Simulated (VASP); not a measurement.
Calculation: PBEsol GGA, VASP's PBE PAW potentials (set 64) (plane waves; VASP).

VASP input:

INCAR:
```
# general
SYSTEM  = NbC
PREC    = Accurate
ENCUT   = 620
LREAL   = .False.
LASPH   = .True.

# electronic loop
EDIFF   = 1E-6
NELM    = 100
ALGO    = Normal
LMAXMIX = 4

# smearing
ISMEAR  = 1
SIGMA   = 0.1

# functional
GGA     = PS

# ions
IBRION  = 2
NSW     = 40
ISIF    = 3
EDIFFG  = -0.02
PSTRESS = 200

# output
LWAVE   = .False.
LCHARG  = .False.
```

KPOINTS:
```
Automatic mesh
0
gamma
14 14 14
0 0 0
```

**POSCAR**
```
NbC
1
    0.0000000000     2.1829715411     2.1829715411
    2.1829715411    -0.0000000000     2.1829715411
    2.1829715411     2.1829715411     0.0000000000
Nb C
1 1
Direct
  1.0000000000   0.0000000000   0.0000000000
  0.5000000000   0.5000000000   0.5000000000
```

POTCAR, in this order: Nb_sv C (PBE.64 set). Program: vasp_std.

What VASP printed:

**OSZICAR**
```
       N       E                     dE             d eps       ncg     rms          rms(c)
DAV:   1     0.172201352550E+03    0.17220E+03   -0.10280E+04  2496   0.164E+03
DAV:   2    -0.139105172263E+02   -0.18611E+03   -0.17853E+03  2720   0.540E+02
DAV:   3    -0.246292134011E+02   -0.10719E+02   -0.10094E+02  3588   0.105E+02
DAV:   4    -0.253120081697E+02   -0.68279E+00   -0.67468E+00  3856   0.266E+01
DAV:   5    -0.253363276356E+02   -0.24319E-01   -0.24291E-01  3712   0.413E+00    0.142E+01
DAV:   6    -0.218713789534E+02    0.34649E+01   -0.16724E+01  3888   0.380E+01    0.414E+00
DAV:   7    -0.217939763522E+02    0.77403E-01   -0.50789E-01  3268   0.814E+00    0.262E+00
DAV:   8    -0.217894469583E+02    0.45294E-02   -0.10882E-01  3044   0.330E+00    0.509E-01
DAV:   9    -0.217875873497E+02    0.18596E-02   -0.27922E-02  3748   0.117E+00    0.316E-01
DAV:  10    -0.217875590582E+02    0.28291E-04   -0.15396E-03  3292   0.508E-01    0.993E-02
DAV:  11    -0.217874574900E+02    0.10157E-03   -0.64548E-04  3660   0.200E-01    0.282E-02
DAV:  12    -0.217874576987E+02   -0.20867E-06   -0.34046E-05  3832   0.906E-02    0.926E-03
DAV:  13    -0.217874565087E+02    0.11899E-05   -0.78955E-06  3972   0.287E-02    0.370E-03
DAV:  14    -0.217874565503E+02   -0.41569E-07   -0.85928E-07  1628   0.180E-02
   1 F= -.19190327E+02 E0= -.19190011E+02  d E =-.191903E+02
```

**OUTCAR**
```
------------------------ aborting loop because EDIFF is reached ----------------------------------------
  FORCE on cell =-STRESS in cart. coord.  units (eV):
  Direction    XX          YY          ZZ          XY          YZ          ZX
  --------------------------------------------------------------------------------------
  Total        2.6012791      2.6012791      2.6012791     -0.0000000     -0.0000000      0.0000000
  in kB      200.3195448    200.3195448    200.3195448     -0.0000000     -0.0000000      0.0000000
  external PRESSURE =       0.3195448 kB  Pullay stress =     200.0000000 kB
  volume of cell :       20.81
      direct lattice vectors                 reciprocal lattice vectors
     0.000000000  2.182971541  2.182971541    -0.229045588  0.229045588  0.229045588
     2.182971541  0.000000000  2.182971541     0.229045588 -0.229045588  0.229045588
     2.182971541  2.182971541  0.000000000     0.229045588  0.229045588 -0.229045588
  FREE ENERGIE OF THE ION-ELECTRON SYSTEM (eV)
  ---------------------------------------------------
  free  energy   TOTEN  =       -21.7874565503 eV

  energy  without entropy=      -21.7865088584  energy(sigma->0) =      -21.78714065
  enthalpy is  TOTEN    =       -19.1903268979 eV   P V=        2.5971296525

 reached required accuracy - stopping structural energy minimisation
```
(Selected blocks of OUTCAR.)

The compound is NbC in the rock salt structure. It was relaxed first under an external pressure of 20 GPa. The electron count is odd and the run is not spin-polarised, which forces a metal.
